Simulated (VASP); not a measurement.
# WSe2: structure and properties in VASP, part 2 of 12

What structure and properties does r2SCAN + rVV10 give WSe2, and how near are they to the measured ones? The start is a cell from a database of measured crystal structures.

VASP 6.6.1, plane waves and PAW; the level of theory is named at each step.

So far: Starting point; Relaxing cell and atoms (r2SCAN + rVV10).

The database entry behind the starting cell differs from later determinations by our own check (a about 0.2 % long), so it need not match the best structure at ambient conditions.

## (2) Relaxing cell and atoms (r2SCAN + rVV10) (continued)

Level of this step: r2SCAN with rVV10; plane waves and PAW (W, Se) (VASP).

OUTCAR, selected parts (step 2):

```text
ion  position               nearest neighbor table
   1  0.333  0.667  0.250-   4 2.53   6 2.53   4 2.53   6 2.53   4 2.53   6 2.53
   2  0.667  0.333  0.750-   3 2.53   5 2.53   3 2.53   5 2.53   3 2.53   5 2.53
   3  0.333  0.667  0.621-   2 2.53   2 2.53   2 2.53
   4  0.667  0.333  0.121-   1 2.53   1 2.53   1 2.53
   5  0.333  0.667  0.879-   2 2.53   2 2.53   2 2.53
   6  0.667  0.333  0.379-   1 2.53   1 2.53   1 2.53

  LATTYP: Found a hexagonal cell.
 ALAT       =     3.2900000000
 C/A-ratio  =     3.9422492401

 Subroutine GETGRP returns: Found 24 space group operations
 (whereof 12 operations were pure point group operations)

The static configuration has the point symmetry D_3d.
 The point group associated with its full space group is D_6h.

 Found     24 irreducible k-points:

   k-points           NKPTS =     24   k-points in BZ     NKDIM =     24   number of bands    NBANDS=     24

   dimension x,y,z NGX =    24 NGY =   24 NGZ =   90
   dimension x,y,z NGXF=    48 NGYF=   48 NGZF=  180

   ENCUT  =  400.0 eV  29.40 Ry    5.42 a.u.   5.37  5.37 21.15*2*pi/ulx,y,z

   NELECT =      36.0000    total number of electrons

 k-points in reciprocal lattice and weights: Automatic mesh
   0.00000000  0.00000000  0.00000000       0.006
   0.11111111  0.00000000  0.00000000       0.037
   0.22222222 -0.00000000  0.00000000       0.037
   0.33333333  0.00000000  0.00000000       0.037
   0.44444444 -0.00000000  0.00000000       0.037
   0.11111111  0.11111111  0.00000000       0.037
   0.22222222  0.11111111  0.00000000       0.074
   0.33333333  0.11111111  0.00000000       0.074
   0.44444444  0.11111111  0.00000000       0.037
[...]
0.33333333  0.22222222  0.50000000       0.074
   0.33333333  0.33333333  0.50000000       0.012

 average (electrostatic) potential at core
       1 -46.7421       2 -46.7421       3 -57.9465       4 -57.9465       5 -57.9465
       6 -57.9465

 E-fermi :   5.1333

 k-point     1 :       0.0000    0.0000    0.0000
  band No.  band energies     occupation
    ...
     14       3.2582      2.00000
     15       3.2582      2.00000
     16       3.6363      2.00000
     17       3.8400      2.00000
     18       4.8982      2.00000
     19       7.6863      0.00000
     20       7.6863      0.00000
     21       7.7292      0.00000
     22       7.7292      0.00000
     23       7.7959      0.00000
    ...

 k-point     2 :       0.1111    0.0000    0.0000
  band No.  band energies     occupation
    ...
     14       2.9546      2.00000
     15       3.1495      2.00000
     16       3.8597      2.00000
     17       3.8876      2.00000
     18       4.6003      2.00000
     19       7.2018      0.00000
     20       7.3943      0.00000
     21       7.5106      0.00000
     22       7.5141      0.00000
     23       7.5406      0.00000
    ...

 k-point     3 :       0.2222   -0.0000    0.0000
  band No.  band energies     occupation
    ...
     14       2.6825      2.00000
     15       2.7352      2.00000
     16       3.4451      2.00000
     17       3.6794      2.00000
     18       3.8306      2.00000
     19       6.4324      0.00000
     20       7.1015      0.00000
     21       7.2710      0.00000
     22       7.3200      0.00000
     23       7.3206      0.00000
    ...

  Total        0.0420460      0.0420460     -0.0168099      0.0000000      0.0000000      0.0000000
  in kB        0.5437353      0.5437353     -0.2173838      0.0000000      0.0000000      0.0000000
  external PRESSURE =       0.2900290 kB  Pullay stress =       0.0000000 kB

  energy-cutoff  :      400.00
  volume of cell :      123.89
      direct lattice vectors                 reciprocal lattice vectors
     3.297182421  0.000000000 -0.000000000     0.303289255  0.175104133 -0.000000000
    -1.648591211  2.855443738  0.000000000    -0.000000000  0.350208266 -0.000000000
    -0.000000000  0.000000000 13.159239271     0.000000000  0.000000000  0.075992235

 POSITION                                       TOTAL-FORCE (eV/Angst)
 -----------------------------------------------------------------------------------
     -0.00000      1.90363      3.28981        -0.000000      0.000000     -0.000000
      1.64859      0.95181      9.86943         0.000000     -0.000000     -0.000000
     -0.00000      1.90363      8.20434        -0.000000      0.000000     -0.000257
      1.64859      0.95181      1.62472         0.000000     -0.000000     -0.000257
     -0.00000      1.90363     11.53452         0.000000     -0.000000      0.000257
      1.64859      0.95181      4.95490         0.000000     -0.000000      0.000257
 -----------------------------------------------------------------------------------
    total drift:                               -0.000000      0.000000     -0.000000

  FREE ENERGIE OF THE ION-ELECTRON SYSTEM (eV)
  ---------------------------------------------------
  free  energy   TOTEN  =      -163.0245435878 eV

  energy  without entropy=     -163.0245435878  energy(sigma->0) =     -163.02454359

 reached required accuracy - stopping structural energy minimisation

 total charge
# of ion       s       p       d       tot
------------------------------------------
    1        0.514   0.628   4.192   5.334
    2        0.514   0.628   4.192   5.334
    3        1.474   2.393   0.071   3.937
    4        1.474   2.393   0.071   3.937
    5        1.474   2.393   0.071   3.937
    6        1.474   2.393   0.071   3.937
--------------------------------------------------
tot          6.921  10.828   8.666  26.415

[... 3 further parts left out ...]
```

CONTCAR:

```
WSe2
   1.00000000000000
     3.2971824212019984    0.0000000000000000   -0.0000000000000000
    -1.6485912106009992    2.8554437377219273    0.0000000000000000
    -0.0000000000000000    0.0000000000000000   13.1592392705933143
  W               Se
     2     4
Direct
     0.3333333332999970    0.6666666667000030    0.2500000000000000
     0.6666666667000030    0.3333333332999970    0.7500000000000000
     0.3333333332999970    0.6666666667000030    0.6234663120261100
     0.6666666667000030    0.3333333332999970    0.1234663120261101
     0.3333333332999970    0.6666666667000030    0.8765336879738900
     0.6666666667000030    0.3333333332999970    0.3765336879738900
```

The gap is read on the k-mesh alone, so it is an upper bound where the band edges lie off the mesh. The PAW data sets were made with PBE, which is usual practice but a small mismatch for other functionals. The data set W keeps the semicore shell frozen, which is cheaper and a little less accurate. The run keeps the 24 symmetry operations of its start, so it cannot find a distortion of lower symmetry.

Step by step:

| step | energy less that of the first step (eV) | largest force (eV/Å) | pressure (GPa) | volume (Å³) |
| --- | --- | --- | --- | --- |
| 1 | 0.0000 | 0.1467 | 0.14 | 121.58 |
| 2 | -0.0028 | 0.0038 | 0.46 | 121.89 |
| 3 | -0.0028 | 0.0106 | 0.44 | 121.88 |
| 4 | -0.0037 | 0.0818 | -0.48 | 122.99 |
| 5 | -0.0040 | 0.0603 | -0.20 | 122.65 |
| 6 | -0.0059 | 0.0408 | -0.11 | 122.94 |
| 7 | -0.0080 | 0.0174 | 0.17 | 123.74 |
| 8 | -0.0072 | 0.0676 | -0.50 | 124.48 |
| 9 | -0.0081 | 0.0003 | 0.03 | 123.89 |

| conventional cell, symmetrised | before | after | change |
| --- | --- | --- | --- |
| a (Å) | 3.290 | 3.297 | +0.2 % |
| b (Å) | 3.290 | 3.297 | +0.2 % |
| c (Å) | 12.970 | 13.159 | +1.5 % |
| volume (Å³/atom) | 20.26 | 20.65 | +1.9 % |

The atoms that moved most (Å, as changes of fractional coordinates times the final cell):

| atom | dx | dy | dz | length |
| --- | --- | --- | --- | --- |
| Se6 | 0.000 | 0.000 | -0.032 | 0.032 |
| Se4 | 0.000 | 0.000 | 0.032 | 0.032 |
| Se3 | 0.000 | 0.000 | 0.032 | 0.032 |
| Se5 | 0.000 | 0.000 | -0.032 | 0.032 |

Final coordinates:

```cif
data_structure
_symmetry_space_group_name_H-M 'P 1'
_symmetry_Int_Tables_number 1
_cell_length_a 3.2972
_cell_length_b 3.2972
_cell_length_c 13.1592
_cell_angle_alpha 90.000
_cell_angle_beta 90.000
_cell_angle_gamma 120.000
_cell_volume 123.89
loop_
_atom_site_label
_atom_site_type_symbol
_atom_site_fract_x
_atom_site_fract_y
_atom_site_fract_z
_atom_site_occupancy
W1 W 0.33333 0.66667 0.25000 1
W2 W 0.66667 0.33333 0.75000 1
Se3 Se 0.33333 0.66667 0.62347 1
Se4 Se 0.66667 0.33333 0.12347 1
Se5 Se 0.33333 0.66667 0.87653 1
Se6 Se 0.66667 0.33333 0.37653 1
```

This step gave:

* electrons: 36
* bands: 24
* irreducible k-points: 24
* symmetry operations: 24
* free energy (TOTEN): -163.0245 eV
* Fermi energy: 5.133 eV
* pressure: 0.02900 GPa
* metallic: no
* valence top at k: 0, 0, 0
* conduction bottom at k: 0.2222, 0.1111, 0
* least direct gap at k: 0.3333, 0.3333, 0
* SCF cycles over all ionic steps: 67
* gap on the k-mesh: 1.240 eV
* least direct gap on the k-mesh: 1.614 eV

It ends with forces under 0.001 eV/Å and a pressure of 0.03 GPa. The volume lies +1.9 % from that of the database's start.

## (3) Second relaxation

A relaxation keeps the plane waves of the cell it began with, so it is repeated from the new cell, on a basis made for it.

INCAR

```
SYSTEM = WSe2
PREC = Accurate
ENCUT = 400
EDIFF = 1E-06
NELM = 100
ISMEAR = 0
SIGMA = 0.05
LREAL = .FALSE.
ALGO = Normal
METAGGA = R2SCAN
LUSE_VDW = .TRUE.
IVDW_NL = 2
BPARAM = 11.95
CPARAM = 0.0093
LASPH = .TRUE.
NBANDS = 24
LORBIT = 11
LWAVE = .FALSE.
LCHARG = .FALSE.
KPAR = 4
IBRION = 2
NSW = 60
ISIF = 3
EDIFFG = -0.01
```

POSCAR

```
WSe2
1.0
    3.2971824212      0.0000000000      0.0000000000
   -1.6485912106      2.8554437377      0.0000000000
    0.0000000000      0.0000000000     13.1592392706
W Se
2 4
Direct
    0.3333333333      0.6666666667      0.2500000000
    0.6666666667      0.3333333333      0.7500000000
    0.3333333333      0.6666666667      0.6234663120
    0.6666666667      0.3333333333      0.1234663120
    0.3333333333      0.6666666667      0.8765336880
    0.6666666667      0.3333333333      0.3765336880
```

KPOINTS

```
Automatic mesh
0
Gamma
9 9 2
0 0 0
```

Potentials, in the order of the species: W and Se (PBE family, release 64).

The run is started by

```console
> mpirun -np 4 vasp_std
```

Output:

```text
[banner, memory and clock lines left out]
running    4 mpi-ranks, on    1 nodes
 distrk:  each k-point on    1 cores,    4 groups
 distr:  one band on    1 cores,    1 groups

 POSCAR found type information on POSCAR W Se
 POSCAR found :  2 types and       6 ions
 [... a notice as in an earlier step ...]

 [... a notice as in an earlier step ...]

 LDA part: xc-table for (None), standard interpolation
 POSCAR, INCAR and KPOINTS ok, starting setup
 FFT: planning ... GRIDC
 FFT: planning ... GRID_SOFT
 FFT: planning ... GRID
 WAVECAR not read
 entering main loop
       N       E                     dE             d eps       ncg     rms          rms(c)
Total rVV10 correction in eV:      0.7225906    50.8315464
Total rVV10 correction in eV:      0.7225906    50.8315464
Total rVV10 correction in eV:      0.7225906    50.8315464
Total rVV10 correction in eV:      0.7225906    50.8315464
DAV:   1     0.424474554655E+02    0.42447E+02   -0.13936E+04  1152   0.110E+03
DAV:   2    -0.155006722437E+03   -0.19745E+03   -0.18954E+03  1584   0.244E+02
DAV:   3    -0.168035227942E+03   -0.13029E+02   -0.12934E+02  1568   0.638E+01
DAV:   4    -0.168264114114E+03   -0.22889E+00   -0.22796E+00  1544   0.889E+00
DAV:   5    -0.168269281918E+03   -0.51678E-02   -0.51638E-02  1584   0.109E+00    0.290E+01
Total rVV10 correction in eV:      0.7246450    50.8315459
Total rVV10 correction in eV:      0.7246450    50.8315459
Total rVV10 correction in eV:      0.7246450    50.8315459
Total rVV10 correction in eV:      0.7246450    50.8315459
DAV:   6    -0.163310981542E+03    0.49583E+01   -0.10201E+01  1624   0.160E+01    0.124E+01
Total rVV10 correction in eV:      0.7235316    50.8315459
Total rVV10 correction in eV:      0.7235316    50.8315459
Total rVV10 correction in eV:      0.7235316    50.8315459
Total rVV10 correction in eV:      0.7235316    50.8315459
DAV:   7    -0.163203815008E+03    0.10717E+00   -0.46349E+00  1568   0.124E+01    0.910E+00
Total rVV10 correction in eV:      0.7309531    50.8315459
Total rVV10 correction in eV:      0.7309531    50.8315459
Total rVV10 correction in eV:      0.7309531    50.8315459
Total rVV10 correction in eV:      0.7309531    50.8315459
DAV:   8    -0.163022225579E+03    0.18159E+00   -0.70054E-01  1624   0.541E+00    0.962E-01
Total rVV10 correction in eV:      0.7340476    50.8315459
Total rVV10 correction in eV:      0.7340476    50.8315459
Total rVV10 correction in eV:      0.7340476    50.8315459
Total rVV10 correction in eV:      0.7340476    50.8315459
DAV:   9    -0.163023539911E+03   -0.13143E-02   -0.59757E-02  1488   0.147E+00    0.923E-01
Total rVV10 correction in eV:      0.7380599    50.8315459
Total rVV10 correction in eV:      0.7380599    50.8315459
Total rVV10 correction in eV:      0.7380599    50.8315459
Total rVV10 correction in eV:      0.7380599    50.8315459
DAV:  10    -0.163025856952E+03   -0.23170E-02   -0.13026E-02  1360   0.637E-01    0.218E-01
Total rVV10 correction in eV:      0.7376811    50.8315459
Total rVV10 correction in eV:      0.7376811    50.8315459
Total rVV10 correction in eV:      0.7376811    50.8315459
Total rVV10 correction in eV:      0.7376811    50.8315459
DAV:  11    -0.163025753949E+03    0.10300E-03   -0.85258E-04  1592   0.196E-01    0.356E-01
Total rVV10 correction in eV:      0.7384050    50.8315459
Total rVV10 correction in eV:      0.7384050    50.8315459
Total rVV10 correction in eV:      0.7384050    50.8315459
Total rVV10 correction in eV:      0.7384050    50.8315459
DAV:  12    -0.163025765386E+03   -0.11437E-04   -0.24350E-04  1592   0.107E-01    0.555E-02
Total rVV10 correction in eV:      0.7382195    50.8315459
Total rVV10 correction in eV:      0.7382195    50.8315459
Total rVV10 correction in eV:      0.7382195    50.8315459
Total rVV10 correction in eV:      0.7382195    50.8315459
DAV:  13    -0.163025773152E+03   -0.77665E-05   -0.34739E-05  1496   0.350E-02    0.305E-02
Total rVV10 correction in eV:      0.7382351    50.8315459
Total rVV10 correction in eV:      0.7382351    50.8315459
Total rVV10 correction in eV:      0.7382351    50.8315459
Total rVV10 correction in eV:      0.7382351    50.8315459
DAV:  14    -0.163025772979E+03    0.17362E-06   -0.35332E-06  1432   0.118E-02
Total rVV10 correction in eV:      0.7382367    50.8315459
Total rVV10 correction in eV:      0.7382367    50.8315459
Total rVV10 correction in eV:      0.7382367    50.8315459
Total rVV10 correction in eV:      0.7382367    50.8315459
Total rVV10 correction in eV:      0.7382536    50.8315459
Total rVV10 correction in eV:      0.7382536    50.8315459
Total rVV10 correction in eV:      0.7382536    50.8315459
Total rVV10 correction in eV:      0.7382536    50.8315459
   1 F= -.16302577E+03 E0= -.16302577E+03  d E =-.163026E+03
 curvature:   0.00 expect dE= 0.000E+00 dE for cont linesearch  0.000E+00
 trial: gam= 0.00000 g(F)=  0.309E-07 g(S)=  0.412E-04 ort = 0.000E+00 (trialstep = 0.100E+01)
 search vector abs. value=  0.412E-04
 reached required accuracy - stopping structural energy minimisation
```

Elapsed: 1.9 min, on 4 MPI ranks of Intel Xeon 6975P-C (Granite Rapids), shared host; peak memory 1.8 GiB; 7.6 min of CPU time.

Parts of OUTCAR (step 3):

```text
  LATTYP: Found a hexagonal cell.
 ALAT       =     3.2971824212
 C/A-ratio  =     3.9910558742

 Found     24 irreducible k-points:

   ENCUT  =  400.0 eV  29.40 Ry    5.42 a.u.   5.38  5.38 21.46*2*pi/ulx,y,z

   NELECT =      36.0000    total number of electrons

 E-fermi :   5.1340

 k-point     1 :       0.0000    0.0000    0.0000
  band No.  band energies     occupation
    ...
     14       3.2584      2.00000
     15       3.2584      2.00000
     16       3.6363      2.00000
     17       3.8402      2.00000
     18       4.8984      2.00000
     19       7.6864      0.00000
     20       7.6865      0.00000
     21       7.7293      0.00000
     22       7.7294      0.00000
     23       7.7960      0.00000
    ...

 k-point     2 :       0.1111    0.0000    0.0000
  band No.  band energies     occupation
    ...
     14       2.9549      2.00000
     15       3.1497      2.00000
     16       3.8599      2.00000
     17       3.8874      2.00000
     18       4.6005      2.00000
     19       7.2019      0.00000
     20       7.3944      0.00000
     21       7.5108      0.00000
     22       7.5142      0.00000
     23       7.5407      0.00000
    ...

  Total        0.0490673      0.0490673     -0.0175013      0.0000000      0.0000000      0.0000000
  in kB        0.6345353      0.6345353     -0.2263262      0.0000000      0.0000000      0.0000000
  external PRESSURE =       0.3475815 kB  Pullay stress =       0.0000000 kB

  energy-cutoff  :      400.00
  volume of cell :      123.89
      direct lattice vectors                 reciprocal lattice vectors
     3.297182421  0.000000000  0.000000000     0.303289255  0.175104133  0.000000000
    -1.648591211  2.855443738  0.000000000     0.000000000  0.350208266  0.000000000
     0.000000000  0.000000000 13.159239271     0.000000000  0.000000000  0.075992235

 POSITION                                       TOTAL-FORCE (eV/Angst)
 -----------------------------------------------------------------------------------
     -0.00000      1.90363      3.28981         0.000000     -0.000000     -0.000000
      1.64859      0.95181      9.86943        -0.000000      0.000000     -0.000000
     -0.00000      1.90363      8.20434        -0.000000     -0.000000      0.000400
      1.64859      0.95181      1.62472         0.000000      0.000000      0.000400
     -0.00000      1.90363     11.53452        -0.000000     -0.000000     -0.000400
      1.64859      0.95181      4.95490         0.000000      0.000000     -0.000400
 -----------------------------------------------------------------------------------
    total drift:                               -0.000000      0.000000     -0.000000

  FREE ENERGIE OF THE ION-ELECTRON SYSTEM (eV)
  ---------------------------------------------------
  free  energy   TOTEN  =      -163.0257729786 eV

  energy  without entropy=     -163.0257729786  energy(sigma->0) =     -163.02577298

 total charge
# of ion       s       p       d       tot
------------------------------------------
    1        0.514   0.628   4.191   5.333
    2        0.514   0.628   4.191   5.333
    3        1.473   2.393   0.071   3.937
    4        1.473   2.393   0.071   3.937
    5        1.473   2.393   0.071   3.937
    6        1.473   2.393   0.071   3.937
--------------------------------------------------
tot          6.921  10.829   8.665  26.415

[... 5 parts as in an earlier step ...]

[... 7 further parts left out ...]
```

CONTCAR:

```
WSe2
   1.00000000000000
     3.2971824212000000    0.0000000000000000    0.0000000000000000
    -1.6485912106000000    2.8554437376999999    0.0000000000000000
     0.0000000000000000    0.0000000000000000   13.1592392706000005
  W               Se
     2     4
Direct
     0.3333333332999970    0.6666666667000030    0.2500000000000000
     0.6666666667000030    0.3333333332999970    0.7500000000000000
     0.3333333332999970    0.6666666667000030    0.6234663119999979
     0.6666666667000030    0.3333333332999970    0.1234663119999979
     0.3333333332999970    0.6666666667000030    0.8765336880000021
     0.6666666667000030    0.3333333332999970    0.3765336880000021
```

Little changed from the start: no atom moved by 0.005 Å and no cell edge by 0.1 %.

Numbers from this step:

```
free energy (TOTEN)             : -163.0258 eV
Fermi energy                    : 5.134 eV
pressure                        : 0.03476 GPa
SCF cycles over all ionic steps : 14
```

It ends with forces under 0.001 eV/Å and a pressure of 0.03 GPa. The volume moved by under 0.01 %: the run met its threshold at the first step.

(Continued in part 3 of 12.)

[Lines on the potential files, build, host, timing and source positions are cut from VASP's logs without a mark.]

[Logs are printed without paths, hosts, clocks, repeated set-up lines and the standing remarks that a program may print on its own settings, such as how far it seeks lower states.]

[Hosts, paths, dates, database ids (printed as entryN), source tags and the programs' standing remarks are cut or masked in the printed files.]

[A measured line is paired with the nearest computed mode of its activity, which favours agreement.]

[In band tables of VASP the shares of atoms and orbitals are scaled to a sum of 1 inside the atoms' spheres.]
